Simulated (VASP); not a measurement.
Level of theory: PBEsol GGA, VASP's PBE PAW potentials (set 64) (plane waves; VASP 6.6.1).

Gaps are without spin-orbit coupling.

Question: Order these relaxed crystals by band gap, smallest first: BaS3, P-42_1m (113); BAs, F-43m (216); PbF2, Fm-3m (225); MgTe, P6_3mc (186).

Answer: BAs, F-43m (216) (1.08 eV), BaS3, P-42_1m (113) (1.32 eV), MgTe, P6_3mc (186) (2.39 eV), PbF2, Fm-3m (225) (4.30 eV)
